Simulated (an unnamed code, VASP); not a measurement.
**One calculation of InPCl2, two programs**

```xyz
4
Lattice="4.2536 0.0000 0.0000 -2.1268 3.6837 0.0000 0.0000 0.0000 34.5200" Properties=species:S:1:pos:R:3 pbc="T T T"
In    0.0000    2.4558   16.4301
P     2.1268    1.2279   15.6147
Cl    0.0000    2.4558   18.7634
Cl    2.1268    1.2279   13.5418
```

The cell was built by a generator and needn't be a form met in nature.

Alike in both runs: functional PBE; dispersion D3(BJ); k mesh 9 × 9 × 1; occupations gaussian, width 0.02 eV; no spin polarisation.

The unnamed code relaxed the structure, and its values are those at the end. VASP's run is a single point on that final structure, the one shown.

|  | VASP | unnamed code |
| --- | --- | --- |
| version | VASP 6.6.1 | unnamed code |
| potentials or method | VASP PAW PBE potentials, release 64 (In_d, P, Cl) | scalar-relativistic, plane waves, PAW |
| plane-wave cutoff (eV) | 520 | 420 |
| valence electrons in the cell | 32 | 32 |

```csv
,VASP,unnamed code,unnamed code less VASP
gap on the k mesh at the Fermi level (eV),1.25,1.25,+0.009
least direct gap on the mesh (eV),1.25,1.25,+0.009
rms of the force components (eV/Å),0.040,0.001,-0.0390
```

Caveats: spin-orbit coupling is left out, which moves the levels of the heavy elements. As with any semilocal functional, this PBE gap is likely too small.
